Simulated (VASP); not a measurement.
Computed with PBE GGA, VASP's PBE PAW potentials (set 64) (plane waves; VASP 6.6.1).

The input files of a VASP run:

POSCAR:
```
Ni
2.4818760
  0.0000000000   0.7071066403   0.7071066403
  0.7071066403   0.0000000000   0.7071066403
  0.7071066403   0.7071066403   0.0000000000
Ni
1
Direct
  0.0000000000   0.0000000000   0.0000000000
```

### INCAR
```
NELM  =  100   # most electronic steps
SYSTEM  =  Ni
LREAL  =  F   # projection in real space or not
GGA  =  PE
PREC  =  Accurate
ISIF  =  2   # forces and stress, cell fixed
LASPH  =  T   # aspherical one-centre terms
ENCUT  =  300
ISPIN  =  2   # spin-polarised
ALGO  =  Normal   # blocked Davidson
LORBIT  =  11   # lm-projected
ISMEAR  =  0
LCHARG  =  F
LMAXMIX  =  4   # l cut-off of mixed one-centre charges
EDIFF  =  1E-12
LWAVE  =  F
SIGMA  =  0.05   # width (eV)
```

File KPOINTS:
```
Automatic mesh
0
Gamma
11 11 11
0 0 0
```

POTCAR, in this order: Ni (PBE.64 set). Program: vasp_std. The INCAR's line for the spin-polarised start is left out here.

Output

File OSZICAR:
```
...
DAV:  12    -0.548256846804E+01   -0.71283E-06   -0.10171E-06  2534   0.887E-03    0.104E-02
DAV:  13    -0.548256900484E+01   -0.53680E-06   -0.98544E-07  2402   0.944E-03    0.455E-03
DAV:  14    -0.548256922002E+01   -0.21517E-06   -0.32101E-08  2406   0.259E-03    0.583E-04
DAV:  15    -0.548256923295E+01   -0.12931E-07   -0.50613E-09  2712   0.657E-04    0.349E-04
DAV:  16    -0.548256924122E+01   -0.82700E-08   -0.25433E-10  2402   0.204E-04    0.411E-05
DAV:  17    -0.548256924177E+01   -0.54911E-09   -0.43479E-12  2844   0.262E-05    0.149E-05
DAV:  18    -0.548256924209E+01   -0.32128E-09   -0.13186E-12  3158   0.141E-05    0.783E-06
DAV:  19    -0.548256924349E+01   -0.14024E-08   -0.41696E-13  2020   0.643E-06    0.169E-06
DAV:  20    -0.548256924208E+01    0.14061E-08   -0.27704E-13  1556   0.283E-06    0.544E-07
DAV:  21    -0.548256924204E+01    0.45929E-10   -0.13536E-13  1588   0.648E-07    0.265E-07
DAV:  22    -0.548256924178E+01    0.25466E-09   -0.78516E-14  1488   0.243E-07    0.526E-08
DAV:  23    -0.548256924271E+01   -0.92336E-09   -0.10423E-13  1688   0.841E-08    0.178E-08
DAV:  24    -0.548256924293E+01   -0.22715E-09   -0.19459E-13  1620   0.236E-08    0.121E-08
DAV:  25    -0.548256924235E+01    0.58390E-09   -0.36759E-14  1518   0.993E-09    0.389E-09
DAV:  26    -0.548256924282E+01   -0.47112E-09   -0.22122E-13  1560   0.482E-09    0.626E-10
DAV:  27    -0.548256924313E+01   -0.31218E-09   -0.92992E-16  1506   0.303E-09    0.456E-10
DAV:  28    -0.548256924202E+01    0.11166E-08   -0.11424E-14  1462   0.200E-09    0.132E-09
DAV:  29    -0.548256924215E+01   -0.13392E-09   -0.16454E-13  1488   0.377E-09    0.340E-10
DAV:  30    -0.548256924273E+01   -0.58003E-09   -0.19979E-13  1480   0.955E-10    0.404E-10
DAV:  31    -0.548256924227E+01    0.46157E-09   -0.93536E-14  1632   0.113E-09    0.512E-10
DAV:  32    -0.548256924292E+01   -0.65575E-09   -0.12577E-13  1368   0.142E-09    0.494E-10
DAV:  33    -0.548256924233E+01    0.59617E-09   -0.13926E-13  1518   0.111E-09    0.452E-10
DAV:  34    -0.548256924167E+01    0.66007E-09   -0.15872E-13  1466   0.111E-09    0.992E-10
DAV:  35    -0.548256924282E+01   -0.11489E-08   -0.22485E-13  1500   0.907E-10    0.653E-10
DAV:  36    -0.548256924350E+01   -0.68439E-09   -0.32058E-14  1458   0.186E-09    0.960E-10
DAV:  37    -0.548256924259E+01    0.90836E-09   -0.20739E-13  1356   0.979E-10    0.390E-10
DAV:  38    -0.548256924179E+01    0.80104E-09   -0.62953E-14  1532   0.167E-09    0.871E-10
DAV:  39    -0.548256924211E+01   -0.31969E-09   -0.12200E-13  1488   0.104E-09    0.364E-10
DAV:  40    -0.548256924234E+01   -0.23260E-09   -0.45586E-14  1462   0.106E-09    0.144E-10
DAV:  41    -0.548256924271E+01   -0.36266E-09   -0.65432E-15  1436   0.730E-10    0.189E-10
DAV:  42    -0.548256924294E+01   -0.23761E-09    0.23693E-14  1406   0.731E-10    0.423E-10
DAV:  43    -0.548256924334E+01   -0.39222E-09   -0.16870E-13  1412   0.308E-10    0.734E-10
DAV:  44    -0.548256924333E+01    0.81855E-11   -0.25052E-13  1628   0.491E-10    0.735E-10
DAV:  45    -0.548256924236E+01    0.96384E-09   -0.39593E-14  1504   0.912E-10    0.437E-10
DAV:  46    -0.548256924242E+01   -0.51614E-10   -0.15813E-13  1622   0.182E-09    0.947E-11
DAV:  47    -0.548256924212E+01    0.29559E-09   -0.69770E-15  1542   0.122E-09    0.427E-10
DAV:  48    -0.548256924247E+01   -0.34606E-09   -0.12021E-13  1474   0.800E-10    0.165E-10
DAV:  49    -0.548256924272E+01   -0.25716E-09   -0.13536E-13  1418   0.734E-10    0.202E-10
DAV:  50    -0.548256924177E+01    0.95724E-09   -0.20530E-13  1414   0.713E-10    0.925E-10
DAV:  51    -0.548256924240E+01   -0.63437E-09   -0.11267E-13  1506   0.138E-09    0.227E-10
DAV:  52    -0.548256924298E+01   -0.57594E-09   -0.41487E-14  1486   0.121E-09    0.498E-10
DAV:  53    -0.548256924232E+01    0.65302E-09   -0.29914E-14  1498   0.869E-10    0.386E-10
DAV:  54    -0.548256924272E+01   -0.39381E-09   -0.18652E-13  1540   0.124E-09    0.242E-10
DAV:  55    -0.548256924236E+01    0.35698E-09   -0.89332E-14  1558   0.861E-10    0.271E-10
DAV:  56    -0.548256924210E+01    0.25739E-09   -0.63627E-14  1538   0.128E-09    0.402E-10
DAV:  57    -0.548256924232E+01   -0.21464E-09   -0.18321E-13  1486   0.666E-10    0.188E-10
DAV:  58    -0.548256924294E+01   -0.62437E-09   -0.99567E-14  1572   0.565E-10    0.554E-10
DAV:  59    -0.548256924244E+01    0.50727E-09   -0.15656E-13  1504   0.971E-10    0.276E-10
DAV:  60    -0.548256924217E+01    0.26444E-09   -0.14071E-13  1422   0.104E-09    0.390E-10
DAV:  61    -0.548256924292E+01   -0.75238E-09    0.79028E-14  1578   0.301E-10    0.502E-10
DAV:  62    -0.548256924234E+01    0.58594E-09   -0.95357E-14  1536   0.109E-09    0.369E-10
DAV:  63    -0.548256924209E+01    0.25011E-09   -0.13362E-13  1488   0.154E-09    0.511E-10
DAV:  64    -0.548256924215E+01   -0.66166E-10    0.19015E-15  1436   0.473E-10    0.368E-10
DAV:  65    -0.548256924293E+01   -0.77307E-09   -0.67601E-14  1428   0.361E-10    0.527E-10
DAV:  66    -0.548256924259E+01    0.33606E-09   -0.19055E-13  1504   0.873E-10    0.127E-10
DAV:  67    -0.548256924261E+01   -0.24329E-10   -0.21821E-14  1360   0.924E-10    0.839E-11
DAV:  68    -0.548256924201E+01    0.60118E-09   -0.20294E-13  1498   0.108E-10    0.587E-10
DAV:  69    -0.548256924271E+01   -0.69167E-09   -0.43057E-14  1468   0.884E-10    0.380E-10
DAV:  70    -0.548256924250E+01    0.20464E-09   -0.78971E-14  1554   0.123E-09    0.107E-10
DAV:  71    -0.548256924270E+01   -0.20054E-09   -0.49101E-14  1464   0.930E-10    0.176E-10
DAV:  72    -0.548256924167E+01    0.10357E-08   -0.48532E-14  1458   0.688E-10    0.104E-09
DAV:  73    -0.548256924239E+01   -0.72714E-09   -0.11326E-13  1532   0.123E-09    0.243E-10
DAV:  74    -0.548256924295E+01   -0.55320E-09   -0.14248E-13  1434   0.112E-09    0.469E-10
DAV:  75    -0.548256924351E+01   -0.56366E-09   -0.22623E-13  1472   0.525E-10    0.102E-09
DAV:  76    -0.548256924297E+01    0.53910E-09   -0.25002E-13  1674   0.574E-10    0.405E-10
DAV:  77    -0.548256924165E+01    0.13167E-08   -0.94270E-14  1576   0.922E-10    0.105E-09
DAV:  78    -0.548256924280E+01   -0.11460E-08   -0.23759E-13  1418   0.155E-09    0.632E-10
DAV:  79    -0.548256924234E+01    0.45816E-09   -0.69693E-14  1646   0.174E-09    0.296E-10
DAV:  80    -0.548256924234E+01   -0.18190E-11   -0.11764E-13  1446   0.891E-10    0.123E-10
DAV:  81    -0.548256924169E+01    0.65575E-09   -0.81998E-14  1378   0.243E-10    0.926E-10
DAV:  82    -0.548256924258E+01   -0.89540E-09   -0.15619E-13  1488   0.602E-10    0.371E-10
DAV:  83    -0.548256924287E+01   -0.29172E-09   -0.12186E-13  1492   0.121E-09    0.346E-10
DAV:  84    -0.548256924227E+01    0.60049E-09   -0.20611E-13  1414   0.549E-10    0.407E-10
DAV:  85    -0.548256924289E+01   -0.61300E-09   -0.15570E-13  1532   0.729E-10    0.444E-10
DAV:  86    -0.548256924341E+01   -0.52705E-09   -0.17392E-13  1498   0.905E-10    0.902E-10
DAV:  87    -0.548256924322E+01    0.19691E-09   -0.15004E-13  1580   0.110E-09    0.598E-10
DAV:  88    -0.548256924216E+01    0.10550E-08   -0.83992E-14  1532   0.730E-10    0.573E-10
DAV:  89    -0.548256924231E+01   -0.14461E-09   -0.89828E-14  1456   0.134E-09    0.189E-10
DAV:  90    -0.548256924226E+01    0.47294E-10   -0.95075E-14  1524   0.460E-10    0.250E-10
DAV:  91    -0.548256924296E+01   -0.70258E-09   -0.68098E-14  1432   0.396E-10    0.606E-10
DAV:  92    -0.548256924251E+01    0.45202E-09   -0.91032E-14  1460   0.846E-10    0.183E-10
DAV:  93    -0.548256924168E+01    0.82900E-09   -0.12094E-13  1454   0.670E-10    0.909E-10
DAV:  94    -0.548256924283E+01   -0.11441E-08   -0.26471E-13  1468   0.988E-10    0.618E-10
DAV:  95    -0.548256924265E+01    0.17371E-09   -0.14305E-13  1644   0.136E-09    0.764E-11
DAV:  96    -0.548256924263E+01    0.21600E-10   -0.30498E-13  1568   0.737E-10    0.934E-11
DAV:  97    -0.548256924282E+01   -0.19327E-09   -0.14365E-13  1390   0.453E-10    0.311E-10
DAV:  98    -0.548256924263E+01    0.19259E-09   -0.13902E-13  1478   0.280E-10    0.111E-10
DAV:  99    -0.548256924207E+01    0.55843E-09   -0.47455E-14  1440   0.373E-10    0.541E-10
DAV: 100    -0.548256924274E+01   -0.66848E-09   -0.11986E-13  1470   0.687E-10
   1 F= -.54825692E+01 E0= -.54816463E+01  d E =-.184585E-02  mag=     0.5711
```

**OUTCAR**
```
------------------------ aborting loop EDIFF was not reached (unconverged)  ----------------------------
  FORCE on cell =-STRESS in cart. coord.  units (eV):
  Direction    XX          YY          ZZ          XY          YZ          ZX
  --------------------------------------------------------------------------------------
  Total        0.0378408      0.0378408      0.0378408      0.0000000      0.0000000      0.0000000
  in kB        5.6084889      5.6084889      5.6084889      0.0000000      0.0000000      0.0000000
  external PRESSURE =       5.6084889 kB  Pullay stress =       0.0000000 kB
  volume of cell :       10.81
      direct lattice vectors                 reciprocal lattice vectors
     0.000000000  1.754951000  1.754951000    -0.284908240  0.284908240  0.284908240
     1.754951000  0.000000000  1.754951000     0.284908240 -0.284908240  0.284908240
     1.754951000  1.754951000  0.000000000     0.284908240  0.284908240 -0.284908240
 POSITION                                       TOTAL-FORCE (eV/Angst)
 -----------------------------------------------------------------------------------
      0.00000      0.00000      0.00000         0.000000      0.000000      0.000000
 -----------------------------------------------------------------------------------
    total drift:                               -0.000000     -0.000000      0.000000
  FREE ENERGIE OF THE ION-ELECTRON SYSTEM (eV)
  ---------------------------------------------------
  free  energy   TOTEN  =        -5.4825692427 eV

  energy  without entropy=       -5.4807233964  energy(sigma->0) =       -5.48164632

 total charge

# of ion       s       p       d       tot
------------------------------------------
    1        0.499   0.504   8.308   9.311

 magnetization (x)

# of ion       s       p       d       tot
------------------------------------------
    1       -0.008  -0.027   0.619   0.584
```
(Selected blocks of OUTCAR.)

File stdout:
```
...
DAV:  81    -0.548256924169E+01    0.65575E-09   -0.81998E-14  1378   0.243E-10    0.926E-10
DAV:  82    -0.548256924258E+01   -0.89540E-09   -0.15619E-13  1488   0.602E-10    0.371E-10
DAV:  83    -0.548256924287E+01   -0.29172E-09   -0.12186E-13  1492   0.121E-09    0.346E-10
DAV:  84    -0.548256924227E+01    0.60049E-09   -0.20611E-13  1414   0.549E-10    0.407E-10
DAV:  85    -0.548256924289E+01   -0.61300E-09   -0.15570E-13  1532   0.729E-10    0.444E-10
DAV:  86    -0.548256924341E+01   -0.52705E-09   -0.17392E-13  1498   0.905E-10    0.902E-10
DAV:  87    -0.548256924322E+01    0.19691E-09   -0.15004E-13  1580   0.110E-09    0.598E-10
DAV:  88    -0.548256924216E+01    0.10550E-08   -0.83992E-14  1532   0.730E-10    0.573E-10
DAV:  89    -0.548256924231E+01   -0.14461E-09   -0.89828E-14  1456   0.134E-09    0.189E-10
DAV:  90    -0.548256924226E+01    0.47294E-10   -0.95075E-14  1524   0.460E-10    0.250E-10
DAV:  91    -0.548256924296E+01   -0.70258E-09   -0.68098E-14  1432   0.396E-10    0.606E-10
DAV:  92    -0.548256924251E+01    0.45202E-09   -0.91032E-14  1460   0.846E-10    0.183E-10
DAV:  93    -0.548256924168E+01    0.82900E-09   -0.12094E-13  1454   0.670E-10    0.909E-10
DAV:  94    -0.548256924283E+01   -0.11441E-08   -0.26471E-13  1468   0.988E-10    0.618E-10
DAV:  95    -0.548256924265E+01    0.17371E-09   -0.14305E-13  1644   0.136E-09    0.764E-11
DAV:  96    -0.548256924263E+01    0.21600E-10   -0.30498E-13  1568   0.737E-10    0.934E-11
DAV:  97    -0.548256924282E+01   -0.19327E-09   -0.14365E-13  1390   0.453E-10    0.311E-10
DAV:  98    -0.548256924263E+01    0.19259E-09   -0.13902E-13  1478   0.280E-10    0.111E-10
DAV:  99    -0.548256924207E+01    0.55843E-09   -0.47455E-14  1440   0.373E-10    0.541E-10
DAV: 100    -0.548256924274E+01   -0.66848E-09   -0.11986E-13  1470   0.687E-10

 -----------------------------------------------------------------------------
|                                                                             |
|           W    W    AA    RRRRR   N    N  II  N    N   GGGG   !!!           |
|           W    W   A  A   R    R  NN   N  II  NN   N  G    G  !!!           |
|           W    W  A    A  R    R  N N  N  II  N N  N  G       !!!           |
|           W WW W  AAAAAA  RRRRR   N  N N  II  N  N N  G  GGG   !            |
|           WW  WW  A    A  R   R   N   NN  II  N   NN  G    G                |
|           W    W  A    A  R    R  N    N  II  N    N   GGGG   !!!           |
|                                                                             |
|     The electronic self-consistency was not achieved in the given           |
|     number of steps (NELM). The forces and other quantities evaluated       |
|     might not be reliable so examine the results carefully. If you find     |
|     spurious results, we suggest increasing NELM, if you were close to      |
|     convergence or switching to a different ALGO or adjusting the           |
|     density mixing parameters otherwise.                                    |
|                                                                             |
 -----------------------------------------------------------------------------

   1 F= -.54825692E+01 E0= -.54816463E+01  d E =-.184585E-02  mag=     0.5711
```

Convergence was not reached.

At this cut-off the stress carries a Pulay error, which pulls relaxed volumes low. The run has a spin-polarised start.

The structure comes from a computed database's Ni entry; how it stands against other phases isn't given here. The cell was not relaxed at this level. The run is one of a series of settings (EDIFF = 1E-12 against the base run), some of them coarse on purpose.
